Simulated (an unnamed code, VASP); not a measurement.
# GaN (GaN (110), 12 units): VASP beside the unnamed code

Wanted: the spread between two codes on one cell, functional and k mesh. The cell is taken from a series of runs on this material, whose earlier steps may have relaxed, scaled, displaced or heated it; both programs get it as it stands.

Program: the unnamed code. Level of theory: plane waves, with VASP 6.6.1 beside it; PBE. Results are calculated unless marked as measured.

### Step 1. Set-up

The cell holds 24 atoms: 12 Ga and 12 N. Its edges and angles: a = 3.182 Å, b = 4.500 Å, c = 35.501 Å, α = 90.0°, β = 90.0°, γ = 90.0°. It derives from GaN (zincblende GaN). Vacuum lies along c.

Structure file:

```xyz
24
Lattice="3.1820 0.0000 0.0000 0.0000 4.5000 0.0000 0.0000 0.0000 35.5009" Properties=species:S:1:pos:R:3
Ga    1.5910    2.4454    9.0525
Ga    0.0000    4.4839   10.4213
Ga    1.5910    2.2299   12.1019
Ga    0.0000    4.4723   13.7010
Ga    1.5910    2.2257   15.3254
Ga    0.0000    4.4750   16.9410
Ga    1.5910    2.2250   18.5599
Ga    0.0000    4.4757   20.1755
Ga    1.5910    2.2223   21.7999
Ga    0.0000    4.4799   23.3990
Ga    1.5910    2.2339   25.0796
Ga    0.0000    0.1954   26.4484
N     0.0000    3.3687    8.8065
N     1.5910    1.1002   10.4606
N     0.0000    3.3669   12.0825
N     1.5910    1.1095   13.7079
N     0.0000    3.3615   15.3237
N     1.5910    1.1111   16.9418
N     0.0000    3.3611   18.5591
N     1.5910    1.1115   20.1772
N     0.0000    3.3595   21.7930
N     1.5910    1.1169   23.4184
N     0.0000    3.3502   25.0403
N     1.5910    1.1187   26.6944
```

### Step 2. VASP: single point, PBE

With cell and atoms fixed, the geometry can't cause a difference; cores, projectors, grids and the points listed under the comparison can.

Lines of VASP's logs that name or quote its potential files are left out.

The input, INCAR:

```
SYSTEM = GaN
PREC = Accurate
ENCUT = 520
EDIFF = 1E-06
NELM = 120
ISMEAR = 0
SIGMA = 0.01
LREAL = .FALSE.
ALGO = Normal
GGA = PE
NBANDS = 133
LORBIT = 11
LWAVE = .FALSE.
LCHARG = .FALSE.
ISIF = 2
LDIPOL = .TRUE.
IDIPOL = 3
DIPOL = 0.5 0.5 0.5
LVHAR = .TRUE.
LASPH = .TRUE.
GGA_COMPAT = .FALSE.
EFERMI = MIDGAP
NELMDL = -8
KPAR = 4
```

The input, POSCAR:

```
GaN
1.0
    3.1819805200      0.0000000000      0.0000000000
    0.0000000000      4.5000000000      0.0000000000
    0.0000000000      0.0000000000     35.5008928344
Ga N
12 12
Direct
    0.5000000000      0.5434164331      0.2549931082
    0.0000000000      0.9964139808      0.2935491957
    0.5000000000      0.4955385114      0.3408903547
    0.0000000000      0.9938378748      0.3859339812
    0.5000000000      0.4945895072      0.4316895892
    0.0000000000      0.9944505334      0.4772001126
    0.5000000000      0.4944505334      0.5227998873
    0.0000000000      0.9945895072      0.5683104108
    0.5000000000      0.4938378748      0.6140660188
    0.0000000000      0.9955385114      0.6591096452
    0.5000000000      0.4964139808      0.7064508042
    0.0000000000      0.0434164331      0.7450068917
    0.0000000000      0.7486070072      0.2480636658
    0.5000000000      0.2444983082      0.2946563693
    0.0000000000      0.7481949800      0.3403425240
    0.5000000000      0.2465518558      0.3861273574
    0.0000000000      0.7469925834      0.4316426870
    0.5000000000      0.2469084246      0.4772223151
    0.0000000000      0.7469084246      0.5227776848
    0.5000000000      0.2469925834      0.5683573129
    0.0000000000      0.7465518557      0.6138726426
    0.5000000000      0.2481949801      0.6596574758
    0.0000000000      0.7444983082      0.7053436306
    0.5000000000      0.2486070072      0.7519363342
```

The input, KPOINTS:

```
Automatic mesh
0
Gamma
8 6 1
0 0 0
```

The projector-augmented-wave data sets are Ga_d and N (PBE family, release 64).

Run with:

```console
> mpirun -np 4 vasp_std
```

Numbers of over 12 decimals in the logs are rounded to 6 here.

What it wrote:

```text
[banner, memory and clock lines left out]
running    4 mpi-ranks, on    1 nodes
 distrk:  each k-point on    1 cores,    4 groups
 distr:  one band on    1 cores,    1 groups

 POSCAR found type information on POSCAR GaN
 POSCAR found :  2 types and      24 ions
|                                                                             |
|               ----> ADVICE to this user running VASP <----                  |
|                                                                             |
|     You have a (more or less) 'large supercell' and for larger cells it     |
|     might be more efficient to use real-space projection operators.         |
|     Therefore, try LREAL= Auto in the INCAR file.                           |
|     Mind: For very accurate calculation, you might also keep the            |
|     reciprocal projection scheme (i.e. LREAL=.FALSE.).                      |
|                                                                             |

 LDA part: xc-table for (Slater+PW92), standard interpolation
 POSCAR, INCAR and KPOINTS ok, starting setup
 FFT: planning ... GRIDC
 FFT: planning ... GRID_SOFT
 FFT: planning ... GRID
 WAVECAR not read
 entering main loop
       N       E                     dE             d eps       ncg     rms          rms(c)
DAV:   1     0.322045128557E+04    0.32205E+04   -0.92508E+04  5924   0.249E+03
DAV:   2     0.754737874254E+03   -0.24657E+04   -0.23121E+04  5328   0.750E+02
DAV:   3    -0.427103371671E+02   -0.79745E+03   -0.75765E+03  7003   0.273E+02
DAV:   4    -0.156724363821E+03   -0.11401E+03   -0.11179E+03  6432   0.102E+02
DAV:   5    -0.167871099592E+03   -0.11147E+02   -0.11097E+02  8024   0.332E+01
DAV:   6    -0.168022158600E+03   -0.15106E+00   -0.15053E+00  7272   0.413E+00
DAV:   7    -0.168031029085E+03   -0.88705E-02   -0.88657E-02  8304   0.801E-01
DAV:   8    -0.168031109547E+03   -0.80462E-04   -0.80448E-04  8032   0.877E-02    0.271E+01
DAV:   9    -0.141567865497E+03    0.26463E+02   -0.86602E+01  9280   0.590E+01    0.742E+00
DAV:  10    -0.142840275776E+03   -0.12724E+01   -0.17120E+01  6032   0.142E+01    0.698E+00
DAV:  11    -0.142669130183E+03    0.17115E+00   -0.14797E+00  7616   0.113E+01    0.305E+00
DAV:  12    -0.142615682387E+03    0.53448E-01   -0.36186E-01  6144   0.826E+00    0.694E-01
DAV:  13    -0.142622278993E+03   -0.65966E-02   -0.15086E-01  6680   0.309E+00    0.494E-01
DAV:  14    -0.142624348191E+03   -0.20692E-02   -0.50369E-02  7408   0.167E+00    0.239E-01
[...]
DAV:  26    -0.142625581767E+03   -0.13634E-04   -0.11147E-06  3924   0.926E-03    0.737E-04
DAV:  27    -0.142625593079E+03   -0.11312E-04   -0.77872E-07  3929   0.824E-03    0.824E-04
DAV:  28    -0.142625602975E+03   -0.98964E-05   -0.53567E-07  3888   0.710E-03    0.903E-04
DAV:  29    -0.142625608110E+03   -0.51350E-05   -0.29607E-07  4100   0.316E-03    0.580E-04
DAV:  30    -0.142625612179E+03   -0.40692E-05   -0.18226E-07  3817   0.349E-03    0.219E-04
DAV:  31    -0.142625615019E+03   -0.28396E-05   -0.13428E-07  3908   0.265E-03    0.451E-04
DAV:  32    -0.142625616057E+03   -0.10381E-05   -0.78293E-08  3853   0.264E-03    0.298E-04
DAV:  33    -0.142625616238E+03   -0.18069E-06   -0.42315E-08  3560   0.969E-04
   1 F= -.14262562E+03 E0= -.14262562E+03  d E =0.000000E+00
```

Hardware: 4 MPI ranks of Intel Xeon Platinum 8375C at 2.90GHz (Ice Lake), shared host.

From OUTCAR (step 2):

```text
ion  position               nearest neighbor table
   1  0.500  0.543  0.255-  13 1.86  13 1.86  14 1.95
   2  0.000  0.996  0.294-  14 1.94  14 1.94  13 1.96  15 2.00
   3  0.500  0.496  0.341-  15 1.96  15 1.96  16 1.96  14 1.99
   4  0.000  0.994  0.386-  16 1.96  16 1.96  15 1.96  17 1.97
   5  0.500  0.495  0.432-  17 1.95  17 1.95  18 1.96  16 1.97
   6  0.000  0.994  0.477-  18 1.95  18 1.95  17 1.96  19 1.96
   7  0.500  0.494  0.523-  19 1.95  19 1.95  20 1.96  18 1.96
   8  0.000  0.995  0.568-  20 1.95  20 1.95  19 1.96  21 1.97
   9  0.500  0.494  0.614-  21 1.96  21 1.96  22 1.96  20 1.97
  10  0.000  0.996  0.659-  22 1.96  22 1.96  21 1.96  23 1.99
  11  0.500  0.496  0.706-  23 1.94  23 1.94  24 1.96  22 2.00
  12  0.000  0.043  0.745-  24 1.86  24 1.86  23 1.95
  13  0.000  0.749  0.248-   1 1.86   1 1.86   2 1.96
  14  0.500  0.244  0.295-   2 1.94   2 1.94   1 1.95   3 1.99
  15  0.000  0.748  0.340-   3 1.96   3 1.96   4 1.96   2 2.00
  16  0.500  0.247  0.386-   4 1.96   4 1.96   3 1.96   5 1.97
  17  0.000  0.747  0.432-   5 1.95   5 1.95   6 1.96   4 1.97
  18  0.500  0.247  0.477-   6 1.95   6 1.95   5 1.96   7 1.96
  19  0.000  0.747  0.523-   7 1.95   7 1.95   8 1.96   6 1.96
  20  0.500  0.247  0.568-   8 1.95   8 1.95   7 1.96   9 1.97
  21  0.000  0.747  0.614-   9 1.96   9 1.96  10 1.96   8 1.97
  22  0.500  0.248  0.660-  10 1.96  10 1.96   9 1.96  11 2.00
  23  0.000  0.744  0.705-  11 1.94  11 1.94  12 1.95  10 1.99
  24  0.500  0.249  0.752-  12 1.86  12 1.86  11 1.96

  LATTYP: Found a simple orthorhombic cell.
 ALAT       =     3.1819805200
 B/A-ratio  =     1.4142135603
 C/A-ratio  =    11.1568542332

 Subroutine GETGRP returns: Found  4 space group operations
 (whereof  2 operations were pure point group operations)

The static configuration has the point symmetry C_1h.
 The point group associated with its full space group is C_2v.

 Found     20 irreducible k-points:

   k-points           NKPTS =     20   k-points in BZ     NKDIM =     20   number of bands    NBANDS=    133

   dimension x,y,z NGX =    24 NGY =   36 NGZ =  270
   dimension x,y,z NGXF=    48 NGYF=   72 NGZF=  540

   ENCUT  =  520.0 eV  38.22 Ry    6.18 a.u.   5.92  8.37 66.01*2*pi/ulx,y,z

   NELECT =     216.0000    total number of electrons

 k-points in reciprocal lattice and weights: Automatic mesh
   0.00000000  0.00000000  0.00000000       0.021
   0.12500000  0.00000000  0.00000000       0.042
   0.25000000  0.00000000  0.00000000       0.042
   0.37500000  0.00000000  0.00000000       0.042
   0.50000000  0.00000000  0.00000000       0.021
   0.00000000  0.16666667  0.00000000       0.042
   0.12500000  0.16666667  0.00000000       0.083
   0.25000000  0.16666667  0.00000000       0.083
   0.37500000  0.16666667  0.00000000       0.083
[...]
0.37500000  0.50000000  0.00000000       0.042
   0.50000000  0.50000000  0.00000000       0.021

 dipolmoment           0.000000      0.000000      0.000000 electrons x Angstroem

 average (electrostatic) potential at core
       1 -68.8640       2 -68.6193       3 -68.7358       4 -68.6717       5 -68.6889
       6 -68.6852       7 -68.6852       8 -68.6889       9 -68.6717      10 -68.7358
      11 -68.6193      12 -68.8640      13 -66.7166      14 -67.3443      15 -67.1808
      16 -67.2568      17 -67.2331      18 -67.2384      19 -67.2384      20 -67.2331
      21 -67.2568      22 -67.1808      23 -67.3443      24 -66.7166

 E-fermi :   0.9998

 k-point     1 :       0.0000    0.0000    0.0000
  band No.  band energies     occupation
    ...
    104       0.0099      2.00000
    105       0.1054      2.00000
    106       0.1495      2.00000
    107       0.2073      2.00000
    108       0.2484      2.00000
    109       1.7512      0.00000
    110       2.1372      0.00000
    111       2.9124      0.00000
    112       3.5611      0.00000
    113       3.7651      0.00000
    ...

 k-point     2 :       0.1250    0.0000    0.0000
  band No.  band energies     occupation
    ...
    104      -0.5065      2.00000
    105      -0.2747      2.00000
    106      -0.2662      2.00000
    107       0.1139      2.00000
    108       0.1594      2.00000
    109       2.5132      0.00000
    110       2.6907      0.00000
    111       3.3423      0.00000
    112       3.9287      0.00000
    113       4.2147      0.00000
    ...

 k-point     3 :       0.2500    0.0000    0.0000
  band No.  band energies     occupation
    ...
    104      -0.9827      2.00000
    105      -0.8720      2.00000
    106      -0.5216      2.00000
    107      -0.0823      2.00000
    108      -0.0186      2.00000
    109       3.4018      0.00000
    110       3.4269      0.00000
    111       4.1463      0.00000
    112       4.3850      0.00000
    113       4.5125      0.00000
    ...

  Total        9.7718837      5.5123352      0.1044748      0.0000000      0.0000000      0.0000000
  in kB       30.7992092     17.3738832      0.3292857      0.0000000      0.0000000      0.0000000
  external PRESSURE =      16.1674594 kB  Pullay stress =       0.0000000 kB

  energy-cutoff  :      520.00
  volume of cell :      508.33
      direct lattice vectors                 reciprocal lattice vectors
     3.181980520  0.000000000  0.000000000     0.314269680  0.000000000  0.000000000
     0.000000000  4.500000000  0.000000000     0.000000000  0.222222222  0.000000000
     0.000000000  0.000000000 35.500892834     0.000000000  0.000000000  0.028168306

 POSITION                                       TOTAL-FORCE (eV/Angst)
 -----------------------------------------------------------------------------------
      1.59099      2.44537      9.05248         0.000000      0.025021     -0.013024
      0.00000      4.48386     10.42126         0.000000      0.003752     -0.000887
      1.59099      2.22992     12.10191         0.000000      0.005007      0.003991
      0.00000      4.47227     13.70100         0.000000      0.000418     -0.000071
      1.59099      2.22565     15.32537         0.000000      0.001437      0.000486
      0.00000      4.47503     16.94103         0.000000      0.001277     -0.000500
      1.59099      2.22503     18.55986         0.000000      0.001277      0.000500
      0.00000      4.47565     20.17553         0.000000      0.001437     -0.000486
      1.59099      2.22227     21.79989         0.000000      0.000418      0.000071
      0.00000      4.47992     23.39898         0.000000      0.005007     -0.003991
      1.59099      2.23386     25.07963         0.000000      0.003752      0.000887
      0.00000      0.19537     26.44841         0.000000      0.025021      0.013024
      0.00000      3.36873      8.80648         0.000000     -0.023862     -0.004765
      1.59099      1.10024     10.46056         0.000000     -0.007213     -0.003330
      0.00000      3.36688     12.08246         0.000000     -0.002137      0.002451
      1.59099      1.10948     13.70787         0.000000     -0.001446     -0.001066
      0.00000      3.36147     15.32370         0.000000     -0.001172      0.000287
      1.59099      1.11109     16.94182         0.000000     -0.001081     -0.000354
      0.00000      3.36109     18.55907         0.000000     -0.001081      0.000354
      1.59099      1.11147     20.17719         0.000000     -0.001172     -0.000287
      0.00000      3.35948     21.79303         0.000000     -0.001446      0.001066
      1.59099      1.11688     23.41843         0.000000     -0.002137     -0.002451
      0.00000      3.35024     25.04033         0.000000     -0.007213      0.003330
      1.59099      1.11873     26.69441         0.000000     -0.023862      0.004765
 -----------------------------------------------------------------------------------
    total drift:                                0.000000     -0.000263     -0.000012

  FREE ENERGIE OF THE ION-ELECTRON SYSTEM (eV)
  ---------------------------------------------------
  free  energy   TOTEN  =      -142.6256162377 eV

  energy  without entropy=     -142.6256162377  energy(sigma->0) =     -142.62561624

 vacuum level on the upper side and lower side of the slab         6.021         6.021

 total charge
# of ion       s       p       d       tot
------------------------------------------
    1        0.859   0.847  10.149  11.855
    2        0.787   0.880  10.171  11.838
    3        0.788   0.876  10.165  11.829
    4        0.788   0.884  10.170  11.842
    5        0.788   0.883  10.170  11.841
    6        0.788   0.884  10.170  11.842
    7        0.788   0.884  10.170  11.842
    8        0.788   0.883  10.170  11.841
    9        0.788   0.884  10.170  11.842
   10        0.788   0.876  10.165  11.829
   11        0.787   0.880  10.171  11.838
   12        0.859   0.847  10.149  11.855
   13        1.250   2.440   0.000   3.690
   14        1.231   2.500   0.000   3.731
   15        1.227   2.499   0.000   3.726
   16        1.225   2.508   0.000   3.734
   17        1.225   2.508   0.000   3.733
   18        1.225   2.509   0.000   3.734
   19        1.225   2.509   0.000   3.734
   20        1.225   2.508   0.000   3.733
   21        1.225   2.508   0.000   3.734
   22        1.227   2.499   0.000   3.726
   23        1.231   2.500   0.000   3.731
   24        1.250   2.440   0.000   3.690
--------------------------------------------------
tot         24.364  40.435 121.991 186.790

[... 3 further parts left out ...]
```

(Part 1 of 2 ends here.)

[Lines on the potential files, build, host, timing and source positions are cut from VASP's logs without a mark.]

[Logs are printed without paths, hosts, clocks, repeated set-up lines and the standing remarks that a program may print on its own settings, such as how far it seeks lower states.]

[Hosts, paths, dates, database ids (printed as entryN), source tags and the programs' standing remarks are cut or masked in the printed files.]

[VASP runs that did not converge can be left out without a line of their own.]
